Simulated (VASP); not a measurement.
Output of a VASP run:

File OSZICAR:
```
       N       E                     dE             d eps       ncg     rms          rms(c)
DAV:   1     0.378844319419E+02    0.37884E+02   -0.90382E+03   848   0.138E+03
DAV:   2    -0.378048745962E+02   -0.75689E+02   -0.69150E+02  1100   0.261E+02
DAV:   3    -0.412234705863E+02   -0.34186E+01   -0.33871E+01  1168   0.482E+01
DAV:   4    -0.413438670266E+02   -0.12040E+00   -0.12035E+00  1028   0.797E+00
DAV:   5    -0.413455195561E+02   -0.16525E-02   -0.16523E-02  1112   0.870E-01    0.330E+01
DAV:   6    -0.326929032005E+02    0.86526E+01   -0.11337E+01  1048   0.294E+01    0.310E+01
DAV:   7    -0.331238414845E+02   -0.43094E+00   -0.90558E-01  1072   0.825E+00    0.214E+01
DAV:   8    -0.328407579904E+02    0.28308E+00   -0.57027E-01   960   0.100E+01    0.277E+00
DAV:   9    -0.330298665321E+02   -0.18911E+00   -0.50660E-01   952   0.910E+00    0.258E+00
DAV:  10    -0.331493022786E+02   -0.11944E+00   -0.20086E-01   964   0.440E+00    0.876E-01
DAV:  11    -0.331445507395E+02    0.47515E-02   -0.87052E-03  1100   0.760E-01    0.769E-01
DAV:  12    -0.331412998514E+02    0.32509E-02   -0.11287E-02  1068   0.777E-01    0.253E-01
DAV:  13    -0.331416847239E+02   -0.38487E-03   -0.82988E-03  1008   0.664E-01    0.170E-01
DAV:  14    -0.331420253703E+02   -0.34065E-03   -0.17709E-03  1012   0.461E-01    0.124E-01
DAV:  15    -0.331421167699E+02   -0.91400E-04   -0.11962E-04   996   0.836E-02    0.960E-02
DAV:  16    -0.331421898932E+02   -0.73123E-04   -0.28468E-04  1052   0.156E-01    0.409E-02
DAV:  17    -0.331422162485E+02   -0.26355E-04   -0.28996E-05  1276   0.546E-02    0.261E-02
DAV:  18    -0.331422059799E+02    0.10269E-04   -0.52095E-06  1064   0.216E-02    0.287E-03
DAV:  19    -0.331422130906E+02   -0.71107E-05   -0.83957E-07  1000   0.715E-03    0.640E-03
DAV:  20    -0.331422081773E+02    0.49133E-05   -0.55673E-07  1008   0.750E-03    0.863E-04
DAV:  21    -0.331422096322E+02   -0.14549E-05   -0.31969E-08   452   0.212E-03    0.565E-04
DAV:  22    -0.331422093209E+02    0.31129E-06   -0.80388E-09   440   0.973E-04    0.576E-04
DAV:  23    -0.331422092594E+02    0.61499E-07   -0.15016E-09   436   0.388E-04
   1 F= -.33142209E+02 E0= -.33142209E+02  d E =-.969114E-20
```

File OUTCAR:
```
------------------------ aborting loop because EDIFF is reached ----------------------------------------
  FORCE on cell =-STRESS in cart. coord.  units (eV):
  Direction    XX          YY          ZZ          XY          YZ          ZX
  --------------------------------------------------------------------------------------
  Total       -0.0024393     -0.0024393     -0.0024393      0.0000000     -0.0000000     -0.0000000
  in kB       -0.1339731     -0.1339731     -0.1339731      0.0000000     -0.0000000     -0.0000000
  external PRESSURE =      -0.1339731 kB  Pullay stress =       0.0000000 kB
  volume of cell :       29.17
      direct lattice vectors                 reciprocal lattice vectors
     0.000000000  2.443312572  2.443312572    -0.204640211  0.204640211  0.204640211
     2.443312572  0.000000000  2.443312572     0.204640211 -0.204640211  0.204640211
     2.443312572  2.443312572  0.000000000     0.204640211  0.204640211 -0.204640211
 POSITION                                       TOTAL-FORCE (eV/Angst)
 -----------------------------------------------------------------------------------
      0.00000      0.00000      0.00000         0.000000     -0.000000      0.000000
      2.44331      2.44331      2.44331        -0.000000      0.000000     -0.000000
 -----------------------------------------------------------------------------------
    total drift:                                0.000000      0.000000      0.000000
  FREE ENERGIE OF THE ION-ELECTRON SYSTEM (eV)
  ---------------------------------------------------
  free  energy   TOTEN  =       -33.1422092594 eV

  energy  without entropy=      -33.1422092594  energy(sigma->0) =      -33.14220926
```
(Selected blocks of OUTCAR.)

### POSCAR
```
YN
1
    0.0000000000     2.4433125724     2.4433125724
    2.4433125724     0.0000000000     2.4433125724
    2.4433125724     2.4433125724     0.0000000000
Y N
1 1
Direct
  0.0000000000   0.0000000000   0.0000000000
  0.5000000000   0.5000000000   0.5000000000
```

Q: Reconstruct the remaining input files.

A: Several could match; the one computed here: the input of the run itself, r2SCAN+rVV10, plane waves, VASP's PBE PAW potentials (set 64).

### KPOINTS
```
Automatic
0
gamma
 9 9 9
0 0 0
```

### INCAR
```
! general
SYSTEM   = YN
PREC     = Accurate
ENCUT    = 520   ! plane-wave cut-off (eV)
LREAL    = .False.   ! projection in real space or not
LASPH    = .True.   ! aspherical one-centre terms

! electronic loop
EDIFF    = 1E-7   ! SCF stop (eV)
NELM     = 100
ALGO     = Normal   ! blocked Davidson
LMAXMIX  = 4   ! l cut-off of mixed one-centre charges
LMIXTAU  = .True.

! smearing
ISMEAR   = 0   ! Gaussian
SIGMA    = 0.05

! functional
METAGGA  = R2SCAN
LUSE_VDW = .True.
BPARAM   = 11.95
CPARAM   = 0.0093

! ions
ISIF     = 2

! output
LWAVE    = .False.
LCHARG   = .False.
```

POTCAR, in this order: Y_sv N (PBE.64 set). Program: vasp_std.

The compound is YN in the rock salt structure. It was relaxed first.
